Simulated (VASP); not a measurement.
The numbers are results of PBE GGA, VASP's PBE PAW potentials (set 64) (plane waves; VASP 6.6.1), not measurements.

A VASP calculation is set up with these files.

### POSCAR
```
NbC
1
    0.0000000000     2.2166860000     2.1716000000
    2.1708950000     0.0000000000     2.1716000000
    2.1708950000     2.2166860000     0.0000000000
Nb C
1 1
Direct
  0.0000000000   0.0000000000   0.0000000000
  0.4918220000   0.5081780000   0.5081780000
```

File KPOINTS:
```
Automatic mesh
0
Gamma
13 13 13
0 0 0
```

INCAR:
```
ALGO  =  Normal
EDIFF  =  1E-6
ENCUT  =  520
GGA  =  PE
ISIF  =  2
ISMEAR  =  1
LASPH  =  .TRUE.
LCHARG  =  .FALSE.
LMAXMIX  =  4
LREAL  =  .FALSE.
LWAVE  =  .FALSE.
NELM  =  100
PREC  =  Accurate
SIGMA  =  0.1
SYSTEM  =  NbC
```

POTCAR, in this order: Nb_sv C (PBE.64 set). Program: vasp_std.

The resulting files:

File OUTCAR:
```
 ion  position               nearest neighbor table
   1  0.000  0.000  0.000-   2 2.14   2 2.17   2 2.17   2 2.21   2 2.22   2 2.22
   2  0.492  0.508  0.508-   1 2.14   1 2.17   1 2.17   1 2.21   1 2.22   1 2.22
  LATTYP: Found a face centered orthorhombic cell.
 ALAT       =     4.3417900000
 B/A-ratio  =     1.0003247509
 C/A-ratio  =     1.0210931436
 Subroutine PRICEL returns:
 Original cell was already a primitive cell.
 Subroutine GETGRP returns: Found  4 space group operations
The static configuration has the point symmetry C_2v.
The dynamic configuration has the point symmetry C_2v.
 Subroutine INISYM returns: Found  4 space group operations
 Subroutine IBZKPT returns following result:
 Found    343 irreducible k-points:

 Following reciprocal coordinates:
            Coordinates               Weight
  0.000000  0.000000  0.000000      1.000000
  0.076923  0.000000 -0.000000      8.000000
  0.153846 -0.000000 -0.000000      8.000000
  0.230769  0.000000 -0.000000      8.000000
  0.307692 -0.000000 -0.000000      8.000000
  0.384615 -0.000000  0.000000      8.000000
  0.461538 -0.000000 -0.000000      8.000000
  0.076923  0.076923  0.000000      2.000000
  0.153846  0.076923  0.000000      8.000000
  0.230769  0.076923 -0.000000      8.000000
  0.307692  0.076923 -0.000000      8.000000
  0.384615  0.076923 -0.000000      8.000000
  0.461538  0.076923 -0.000000      8.000000
 -0.461538  0.076923  0.000000      8.000000
 -0.384615  0.076923  0.000000      8.000000
 -0.307692  0.076923 -0.000000      8.000000
 -0.230769  0.076923  0.000000      8.000000
 -0.153846  0.076923  0.000000      8.000000
 -0.076923  0.076923  0.000000      4.000000
  0.153846  0.153846  0.000000      2.000000
  0.230769  0.153846 -0.000000      8.000000
  0.307692  0.153846  0.000000      8.000000
...
```

OSZICAR:
```
       N       E                     dE             d eps       ncg     rms          rms(c)
DAV:   1     0.150429719267E+03    0.15043E+03   -0.92995E+03  8280   0.143E+03
DAV:   2    -0.147625335071E+02   -0.16519E+03   -0.15803E+03  9304   0.501E+02
DAV:   3    -0.235739957239E+02   -0.88115E+01   -0.84806E+01 11868   0.941E+01
DAV:   4    -0.240986086599E+02   -0.52461E+00   -0.52192E+00 12316   0.230E+01
DAV:   5    -0.241247615060E+02   -0.26153E-01   -0.26140E-01 12888   0.403E+00    0.142E+01
DAV:   6    -0.204712369880E+02    0.36535E+01   -0.17990E+01 12584   0.388E+01    0.410E+00
DAV:   7    -0.203962822387E+02    0.74955E-01   -0.57000E-01 10728   0.847E+00    0.259E+00
DAV:   8    -0.203985103589E+02   -0.22281E-02   -0.97075E-02 12184   0.350E+00    0.598E-01
DAV:   9    -0.203968426281E+02    0.16677E-02   -0.15691E-02 11220   0.992E-01    0.282E-01
DAV:  10    -0.203971541364E+02   -0.31151E-03   -0.13705E-03 12084   0.515E-01    0.686E-02
DAV:  11    -0.203971136024E+02    0.40534E-04   -0.22809E-04 10568   0.117E-01    0.190E-02
DAV:  12    -0.203971111512E+02    0.24512E-05   -0.13093E-05 12208   0.571E-02    0.647E-03
DAV:  13    -0.203971106711E+02    0.48007E-06   -0.24669E-07  6144   0.558E-03
   1 F= -.20397111E+02 E0= -.20397125E+02  d E =0.434061E-04
```

### OUTCAR
```
------------------------ aborting loop because EDIFF is reached ----------------------------------------
  FORCE on cell =-STRESS in cart. coord.  units (eV):
  Direction    XX          YY          ZZ          XY          YZ          ZX
  --------------------------------------------------------------------------------------
  Total        4.2514533      2.0774137      4.1315077      0.0000000      0.0000000      0.0000000
  in kB      325.9081133    159.2504756    316.7133133      0.0000000      0.0000000      0.0000000
  external PRESSURE =     267.2906340 kB  Pullay stress =       0.0000000 kB
  volume of cell :       20.90
      direct lattice vectors                 reciprocal lattice vectors
     0.000000000  2.216686000  2.171600000    -0.230319753  0.225561942  0.230244981
     2.170895000  0.000000000  2.171600000     0.230319753 -0.225561942  0.230244981
     2.170895000  2.216686000  0.000000000     0.230319753  0.225561942 -0.230244981
  FREE ENERGIE OF THE ION-ELECTRON SYSTEM (eV)
  ---------------------------------------------------
  free  energy   TOTEN  =       -20.3971106711 eV

  energy  without entropy=      -20.3971540772  energy(sigma->0) =      -20.39712514
```
(Selected blocks of OUTCAR.)

The compound is NbC in the rock salt structure. The cell was not relaxed at this level, atoms are displaced from their ideal sites. The electron count is odd and the run is not spin-polarised, which forces a metal.
